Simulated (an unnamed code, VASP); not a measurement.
**PbS2 in two plane-wave programs**

One calculation is typed for both programs; each brings its own data sets. How far apart do they land? The cell is taken from a series of runs on this material, whose earlier steps may have relaxed, scaled, displaced or heated it; both programs get it as it stands.

Main program and level: unnamed code; plane waves, with VASP 6.6.1 beside it; LDA.

## Step 1: The structure

The cell holds 3 atoms: 1 Pb and 2 S. Cell: a = 3.666 Å, b = 3.666 Å, c = 30.000 Å, α = 90.0°, β = 90.0°, γ = 120.0°. Vacuum lies along c.

## Step 2: VASP: zone-centre phonons, LDA

Second derivatives magnify differences that forces hide, and they need a tight electronic threshold.

Lines of VASP's logs that name or quote its potential files are left out.

Input file INCAR:

```
SYSTEM = PbS2
PREC = Accurate
ENCUT = 500
EDIFF = 1E-08
NELM = 120
ISMEAR = 0
SIGMA = 0.01
LREAL = .FALSE.
ALGO = Normal
GGA = PW92
NBANDS = 19
LORBIT = 11
LWAVE = .FALSE.
LCHARG = .FALSE.
ISIF = 2
IBRION = 8
LASPH = .TRUE.
GGA_COMPAT = .FALSE.
NELMDL = -8
KPAR = 2
```

Input file POSCAR:

```
PbS2
1.0
    3.6655333949      0.0000000000      0.0000000000
   -1.8327666974      3.1744450384      0.0000000000
    0.0000000000      0.0000000000     30.0000000000
Pb S
1 2
Direct
    0.3333333333      0.6666666667      0.3333333333
    0.6666666666      0.3333333334      0.3884759280
    0.6666666666      0.3333333334      0.2781907386
```

Input file KPOINTS:

```
Automatic mesh
0
Gamma
12 12 1
0 0 0
```

Potentials, in the order of the species: Pb_d and S (LDA family, release 64).

Started as:

```
mpirun -np 2 vasp_std
```

Numbers of over 12 decimals in the logs are rounded to 6 here.

Log:

```text
[banner, memory and clock lines left out]
running    2 mpi-ranks, on    1 nodes
 distrk:  each k-point on    1 cores,    2 groups
 distr:  one band on    1 cores,    1 groups

 POSCAR found type information on POSCAR PbS
 POSCAR found :  2 types and       3 ions
|                                                                             |
|               ----> ADVICE to this user running VASP <----                  |
|                                                                             |
|     You enforced a specific xc type in the INCAR file but a different       |
|     [... a line on the potential file left out ...]
|     I HOPE YOU KNOW WHAT YOU ARE DOING!                                     |
|                                                                             |

 LDA part: xc-table for (Slater(with rela. corr.)+PW92), standard interpolation
 POSCAR, INCAR and KPOINTS ok, starting setup
 FFT: planning ... GRIDC
 FFT: planning ... GRID_SOFT
 FFT: planning ... GRID
 WAVECAR not read
 entering main loop
       N       E                     dE             d eps       ncg     rms          rms(c)
DAV:   1     0.225492745501E+03    0.22549E+03   -0.95311E+03   802   0.968E+02
DAV:   2     0.127415423221E+02   -0.21275E+03   -0.20888E+03  1023   0.260E+02
DAV:   3    -0.123162819187E+02   -0.25058E+02   -0.24731E+02   861   0.103E+02
DAV:   4    -0.132972541763E+02   -0.98097E+00   -0.97979E+00  1075   0.299E+01
DAV:   5    -0.133175082998E+02   -0.20254E-01   -0.20253E-01  1006   0.378E+00
DAV:   6    -0.133181273482E+02   -0.61905E-03   -0.61904E-03  1120   0.592E-01
DAV:   7    -0.133181369653E+02   -0.96172E-05   -0.96172E-05  1036   0.614E-02
DAV:   8    -0.133181370939E+02   -0.12860E-06   -0.12851E-06  1136   0.758E-03    0.690E+00
DAV:   9    -0.127779375795E+02    0.54020E+00   -0.12762E+00  1114   0.146E+01    0.489E+00
DAV:  10    -0.127422069908E+02    0.35731E-01   -0.41428E-01   961   0.448E+00    0.729E-01
DAV:  11    -0.127336230473E+02    0.85839E-02   -0.61431E-02  1044   0.263E+00    0.550E-01
DAV:  12    -0.127335246763E+02    0.98371E-04   -0.42576E-03   824   0.427E-01    0.145E-01
DAV:  13    -0.127334983733E+02    0.26303E-04   -0.75726E-04  1132   0.280E-01    0.116E-01
DAV:  14    -0.127335092091E+02   -0.10836E-04   -0.18987E-04   951   0.122E-01    0.285E-02
[...]
DAV:  20    -0.127335533555E+02   -0.80714E-05   -0.13907E-07   853   0.128E-03    0.167E-03
DAV:  21    -0.127335570678E+02   -0.37123E-05   -0.12296E-07   907   0.190E-03    0.986E-04
DAV:  22    -0.127335574649E+02   -0.39715E-06   -0.60159E-09   845   0.503E-04    0.380E-04
DAV:  23    -0.127335580750E+02   -0.61008E-06   -0.99017E-09   746   0.458E-04    0.201E-04
DAV:  24    -0.127335581925E+02   -0.11749E-06   -0.71991E-10   816   0.148E-04    0.169E-04
DAV:  25    -0.127335582929E+02   -0.10040E-06   -0.98962E-10   751   0.116E-04    0.450E-05
DAV:  26    -0.127335583136E+02   -0.20713E-07    0.66477E-11   725   0.883E-05    0.364E-05
DAV:  27    -0.127335583180E+02   -0.43515E-08    0.28951E-10   663   0.414E-05
   1 F= -.12733558E+02 E0= -.12733558E+02  d E =-.210816E-11
 Linear response reoptimize wavefunctions to high precision
DAV:   1    -0.127335583203E+02   -0.23865E-08    0.33773E-10   724   0.225E-05
DAV:   2    -0.127335583203E+02    0.14552E-10    0.34297E-10   546   0.837E-06
 Linear response DOF=           4
 Linear response progress:
  Degree of freedom:   1/  4
       N       E                     dE             d eps       ncg     rms          rms(c)
RMM:   1    -0.321272665940E+00   -0.32127E+00   -0.41156E-02  3899   0.583E+00
RMM:   2    -0.323916493487E+00   -0.26438E-02   -0.16587E-02  4362   0.120E+00    0.787E-02
RMM:   3    -0.323976951738E+00   -0.60458E-04   -0.19540E-03  4983   0.330E-01    0.421E-02
RMM:   4    -0.323579404432E+00    0.39755E-03   -0.21350E-04  4989   0.121E-01    0.941E-03
RMM:   5    -0.323534285878E+00    0.45119E-04   -0.30706E-05  5245   0.419E-02    0.361E-03
RMM:   6    -0.323547324079E+00   -0.13038E-04   -0.65912E-06  5129   0.195E-02    0.114E-03
RMM:   7    -0.323561393776E+00   -0.14070E-04   -0.13558E-06  5209   0.735E-03    0.345E-04
RMM:   8    -0.323563129635E+00   -0.17359E-05   -0.34468E-07  5302   0.340E-03    0.710E-05
RMM:   9    -0.323563742318E+00   -0.61268E-06   -0.14338E-07  5301   0.162E-03    0.375E-05
RMM:  10    -0.323564070499E+00   -0.32818E-06   -0.30637E-08  5526   0.852E-04    0.172E-05
RMM:  11    -0.323563947295E+00    0.12320E-06   -0.29995E-08  5515   0.463E-04    0.934E-06
RMM:  12    -0.323563997745E+00   -0.50450E-07   -0.65088E-09  5575   0.238E-04    0.756E-06
RMM:  13    -0.323564027152E+00   -0.29407E-07   -0.71195E-09  5455   0.134E-04    0.369E-06
RMM:  14    -0.323564075628E+00   -0.48476E-07   -0.74365E-09  5499   0.715E-05    0.139E-06
RMM:  15    -0.323564093566E+00   -0.17938E-07   -0.90609E-09  4930   0.407E-05    0.595E-07
RMM:  16    -0.323564091223E+00    0.23426E-08   -0.31644E-10  4435   0.248E-05    0.429E-07
 first order change of Fermi-energy  -0.18665E-03
 force on displaced ion       1 direction 1 :  -5.022  -0.000   0.000
 Linear response progress:
  Degree of freedom:   2/  4
       N       E                     dE             d eps       ncg     rms          rms(c)
RMM:   1    -0.377158556571E+00   -0.37716E+00   -0.12184E-02  1012   0.594E+00
RMM:   2    -0.377564380252E+00   -0.40582E-03   -0.20926E-02  1121   0.123E+00    0.217E-01
RMM:   3    -0.376822339419E+00    0.74204E-03   -0.26787E-03  1337   0.383E-01    0.102E-01
RMM:   4    -0.376194185186E+00    0.62815E-03   -0.67175E-04  1249   0.155E-01    0.666E-02
RMM:   5    -0.375803709306E+00    0.39048E-03   -0.23888E-04  1281   0.830E-02    0.302E-02
RMM:   6    -0.375729568236E+00    0.74141E-04   -0.78982E-05  1359   0.365E-02    0.197E-02
RMM:   7    -0.375791217866E+00   -0.61650E-04   -0.28513E-05  1283   0.252E-02    0.421E-03
RMM:   8    -0.375782226871E+00    0.89910E-05   -0.11278E-05  1289   0.102E-02    0.924E-04
RMM:   9    -0.375785851075E+00   -0.36242E-05   -0.71298E-06  1335   0.479E-03    0.506E-04
RMM:  10    -0.375788199806E+00   -0.23487E-05   -0.11279E-06  1365   0.186E-03    0.338E-04
RMM:  11    -0.375789276621E+00   -0.10768E-05   -0.10910E-06  1293   0.104E-03    0.259E-04
RMM:  12    -0.375789008049E+00    0.26857E-06   -0.26777E-07  1417   0.488E-04    0.125E-04
RMM:  13    -0.375788521746E+00    0.48630E-06   -0.21824E-07  1375   0.467E-04    0.603E-05
RMM:  14    -0.375788593023E+00   -0.71277E-07   -0.59251E-08  1392   0.177E-04    0.284E-05
RMM:  15    -0.375788695504E+00   -0.10248E-06   -0.66140E-08  1378   0.149E-04    0.172E-05
RMM:  16    -0.375788692714E+00    0.27906E-08   -0.34603E-08  1398   0.776E-05    0.852E-06
 first order change of Fermi-energy  -0.14044E-04
 force on displaced ion       1 direction 3 :  -0.000  -0.000 -14.155
 Linear response progress:
  Degree of freedom:   3/  4
       N       E                     dE             d eps       ncg     rms          rms(c)
RMM:   1    -0.103106989906E+00   -0.10311E+00   -0.32527E-02  6349   0.185E+00
RMM:   2    -0.986985131635E-01    0.44085E-02   -0.25808E-03  4720   0.629E-01    0.152E-01
RMM:   3    -0.993718923524E-01   -0.67338E-03   -0.10250E-03  5102   0.245E-01    0.521E-02
RMM:   4    -0.996859124457E-01   -0.31402E-03   -0.15921E-04  5032   0.908E-02    0.180E-02
RMM:   5    -0.998013197991E-01   -0.11541E-03   -0.31111E-05  5381   0.408E-02    0.807E-03
RMM:   6    -0.997965836416E-01    0.47362E-05   -0.50668E-06  5350   0.161E-02    0.215E-03
RMM:   7    -0.998039093413E-01   -0.73257E-05   -0.57454E-07  5467   0.462E-03    0.986E-04
RMM:   8    -0.998093784627E-01   -0.54691E-05   -0.11995E-07  5251   0.191E-03    0.113E-04
RMM:   9    -0.998085627736E-01    0.81569E-06    0.41520E-08  5666   0.850E-04    0.565E-05
RMM:  10    -0.998083302428E-01    0.23253E-06    0.16634E-08  5345   0.328E-04    0.289E-05
RMM:  11    -0.998083942540E-01   -0.64011E-07   -0.21506E-08  5874   0.154E-04    0.151E-05
RMM:  12    -0.998084631190E-01   -0.68865E-07   -0.91633E-09  5372   0.540E-05    0.743E-06
RMM:  13    -0.998084544750E-01    0.86440E-08    0.54610E-09  5159   0.266E-05    0.176E-06
 first order change of Fermi-energy   0.36739E+00
 force on displaced ion       2 direction 1 :  -0.085   0.000  -0.001
 Linear response progress:
  Degree of freedom:   4/  4
       N       E                     dE             d eps       ncg     rms          rms(c)
RMM:   1    -0.143618534587E+00   -0.14362E+00   -0.18121E-02  1579   0.207E+00
RMM:   2    -0.138649882623E+00    0.49687E-02   -0.31978E-03  1312   0.584E-01    0.192E-01
RMM:   3    -0.138792128283E+00   -0.14225E-03   -0.12453E-03  1399   0.226E-01    0.919E-02
RMM:   4    -0.138808263657E+00   -0.16135E-04   -0.31532E-04  1330   0.106E-01    0.564E-02
RMM:   5    -0.138807611537E+00    0.65212E-06   -0.80657E-05  1401   0.569E-02    0.197E-02
RMM:   6    -0.138810237938E+00   -0.26264E-05   -0.19423E-05  1388   0.270E-02    0.694E-03
RMM:   7    -0.138803201638E+00    0.70363E-05   -0.23311E-06  1303   0.926E-03    0.182E-03
RMM:   8    -0.138810491133E+00   -0.72895E-05   -0.48146E-07  1324   0.337E-03    0.817E-04
RMM:   9    -0.138813757477E+00   -0.32663E-05   -0.65185E-07  1343   0.157E-03    0.261E-04
RMM:  10    -0.138814135113E+00   -0.37764E-06   -0.17554E-07  1271   0.955E-04    0.165E-04
RMM:  11    -0.138814996205E+00   -0.86109E-06   -0.23788E-07  1408   0.621E-04    0.103E-04
RMM:  12    -0.138817004770E+00   -0.20086E-05   -0.98149E-07  1344   0.551E-04    0.849E-05
RMM:  13    -0.138817069752E+00   -0.64982E-07   -0.84750E-07  1430   0.232E-04    0.308E-05
RMM:  14    -0.138817202956E+00   -0.13320E-06    0.10926E-07  1376   0.194E-04    0.506E-05
RMM:  15    -0.138817305309E+00   -0.10235E-06    0.86722E-08  1420   0.988E-05    0.180E-05
RMM:  16    -0.138817449645E+00   -0.14434E-06    0.58015E-08  1431   0.965E-05    0.195E-05
RMM:  17    -0.138817410406E+00    0.39240E-07    0.10571E-08  1418   0.408E-05    0.425E-06
RMM:  18    -0.138817409137E+00    0.12687E-08   -0.29662E-08  1407   0.391E-05    0.508E-06
 first order change of Fermi-energy   0.76578E-01
 force on displaced ion       2 direction 3 :  -0.000   0.000  -9.857
 Linear response finished
```

From OUTCAR (step 2):

```text
ion  position               nearest neighbor table
   1  0.333  0.667  0.333-   3 2.69   2 2.69   3 2.69   2 2.69   3 2.69   2 2.69
   2  0.667  0.333  0.388-   1 2.69   1 2.69   1 2.69
   3  0.667  0.333  0.278-   1 2.69   1 2.69   1 2.69

  LATTYP: Found a hexagonal cell.
 ALAT       =     3.6655333949
 C/A-ratio  =     8.1843477519

 Subroutine GETGRP returns: Found 12 space group operations
 (whereof  6 operations were pure point group operations)

The static configuration has the point symmetry C_3v.
 The point group associated with its full space group is D_3h.

 Found     19 irreducible k-points:

   k-points           NKPTS =     19   k-points in BZ     NKDIM =     19   number of bands    NBANDS=     19

   dimension x,y,z NGX =    28 NGY =   28 NGZ =  224
   dimension x,y,z NGXF=    56 NGYF=   56 NGZF=  448

   ENCUT  =  500.0 eV  36.75 Ry    6.06 a.u.   6.68  6.68 54.70*2*pi/ulx,y,z

   NELECT =      26.0000    total number of electrons

 k-points in reciprocal lattice and weights: Automatic mesh
   0.00000000  0.00000000  0.00000000       0.007
   0.08333333  0.00000000  0.00000000       0.042
   0.16666667  0.00000000  0.00000000       0.042
   0.25000000  0.00000000  0.00000000       0.042
   0.33333333  0.00000000  0.00000000       0.042
   0.41666667  0.00000000  0.00000000       0.042
   0.50000000  0.00000000  0.00000000       0.021
   0.08333333  0.08333333  0.00000000       0.042
   0.16666667  0.08333333  0.00000000       0.083
[...]
0.33333333  0.25000000  0.00000000       0.083
   0.33333333  0.33333333  0.00000000       0.014

 average (electrostatic) potential at core
       1-101.3262       2 -95.4844       3 -95.4844

  Total       -0.0338080     -0.0338080     -0.0642314     -0.0000000      0.0000000     -0.0000000
  in kB       -0.1551686     -0.1551686     -0.2948028     -0.0000000      0.0000000     -0.0000000
  external PRESSURE =      -0.2017133 kB  Pullay stress =       0.0000000 kB

  energy-cutoff  :      500.00
  volume of cell :      349.08
      direct lattice vectors                 reciprocal lattice vectors
     3.665533395  0.000000000  0.000000000     0.272811592  0.157507846  0.000000000
    -1.832766697  3.174445038  0.000000000     0.000000000  0.315015692  0.000000000
     0.000000000  0.000000000 30.000000000     0.000000000  0.000000000  0.033333333

 POSITION                                       TOTAL-FORCE (eV/Angst)
 -----------------------------------------------------------------------------------
     -0.00000      2.11630     10.00000         0.000000     -0.000000      0.000000
      1.83277      1.05815     11.65428        -0.000000      0.000000     -0.010216
      1.83277      1.05815      8.34572        -0.000000      0.000000      0.010216
 -----------------------------------------------------------------------------------
    total drift:                                0.000001     -0.000000      0.000016

 Eigenvectors and eigenvalues of the dynamical matrix
 ----------------------------------------------------

   1 f  =    9.808671 THz    61.629700 2PiTHz  327.182060 cm-1    40.565387 meV
             X         Y         Z           dx          dy          dz
     -0.000000  2.116297 10.000000     0.000000   -0.000000    0.000000
      1.832767  1.058148 11.654278    -0.000000    0.000000   -0.707107
      1.832767  1.058148  8.345722    -0.000000    0.000000    0.707107

   2 f  =    8.410595 THz    52.845328 2PiTHz  280.547257 cm-1    34.783411 meV
             X         Y         Z           dx          dy          dz
     -0.000000  2.116297 10.000000     0.000000   -0.000000    0.485824
      1.832767  1.058148 11.654278    -0.000000    0.000000   -0.618051
      1.832767  1.058148  8.345722    -0.000000    0.000000   -0.618051

   3 f  =    5.012198 THz    31.492570 2PiTHz  167.188934 cm-1    20.728777 meV
             X         Y         Z           dx          dy          dz
     -0.000000  2.116297 10.000000     0.355543    0.330764    0.000000
      1.832767  1.058148 11.654278    -0.452575   -0.421033   -0.000000
      1.832767  1.058148  8.345722    -0.452575   -0.421033    0.000000

   4 f  =    5.012198 THz    31.492570 2PiTHz  167.188934 cm-1    20.728777 meV
             X         Y         Z           dx          dy          dz
     -0.000000  2.116297 10.000000    -0.330764    0.355543   -0.000000
      1.832767  1.058148 11.654278     0.421033   -0.452575   -0.000000
      1.832767  1.058148  8.345722     0.421033   -0.452575   -0.000000

   5 f/i=    0.003213 THz     0.020190 2PiTHz    0.107183 cm-1     0.013289 meV
             X         Y         Z           dx          dy          dz
     -0.000000  2.116297 10.000000    -0.874061    0.014202    0.000000
      1.832767  1.058148 11.654278    -0.343332    0.005579    0.000000
      1.832767  1.058148  8.345722    -0.343332    0.005579    0.000000

   6 f/i=    0.003213 THz     0.020190 2PiTHz    0.107183 cm-1     0.013289 meV
             X         Y         Z           dx          dy          dz
     -0.000000  2.116297 10.000000     0.014202    0.874061    0.000000
      1.832767  1.058148 11.654278     0.005579    0.343332    0.000000
      1.832767  1.058148  8.345722     0.005579    0.343332    0.000000

   7 f/i=    0.003318 THz     0.020850 2PiTHz    0.110689 cm-1     0.013724 meV
             X         Y         Z           dx          dy          dz
     -0.000000  2.116297 10.000000    -0.000000    0.000000   -0.874057
      1.832767  1.058148 11.654278    -0.000000    0.000000   -0.343529
      1.832767  1.058148  8.345722    -0.000000    0.000000   -0.343529

   8 f/i=    4.230893 THz    26.583486 2PiTHz  141.127405 cm-1    17.497560 meV
             X         Y         Z           dx          dy          dz
     -0.000000  2.116297 10.000000    -0.000000   -0.000000    0.000000
      1.832767  1.058148 11.654278    -0.481624    0.517724    0.000000
      1.832767  1.058148  8.345722     0.481624   -0.517724    0.000000

   9 f/i=    4.230893 THz    26.583486 2PiTHz  141.127405 cm-1    17.497560 meV
             X         Y         Z           dx          dy          dz
     -0.000000  2.116297 10.000000     0.000000   -0.000000   -0.000000
      1.832767  1.058148 11.654278     0.517724    0.481624   -0.000000
      1.832767  1.058148  8.345722    -0.517724   -0.481624   -0.000000

 ELASTIC MODULI CONTR FROM IONIC RELAXATION (kBar)
 Direction    XX          YY          ZZ          XY          YZ          ZX
 --------------------------------------------------------------------------------
 XX         -10.7726     -2.6195    -46.1017     -0.0000      0.0000     -0.0000
 YY          -2.6195    -10.7726    -46.1017     -0.0000     -0.0000      0.0000
 ZZ         -46.1017    -46.1017   -317.4072     -0.0000     -0.0000      0.0000
 XY          -0.0000     -0.0000     -0.0000     -4.0766      0.0000      0.0000
 YZ           0.0000     -0.0000     -0.0000      0.0000      0.0000      0.0000
 ZX          -0.0000      0.0000      0.0000      0.0000     -0.0000      0.0000
 --------------------------------------------------------------------------------
```

(Continued in part 2 of 2.)

[Lines on the potential files, build, host, timing and source positions are cut from VASP's logs without a mark.]

[Logs are printed without paths, hosts, clocks, repeated set-up lines and the standing remarks that a program may print on its own settings, such as how far it seeks lower states.]

[Hosts, paths, dates, database ids (printed as entryN), source tags and the programs' standing remarks are cut or masked in the printed files.]

[VASP runs that did not converge can be left out without a line of their own.]
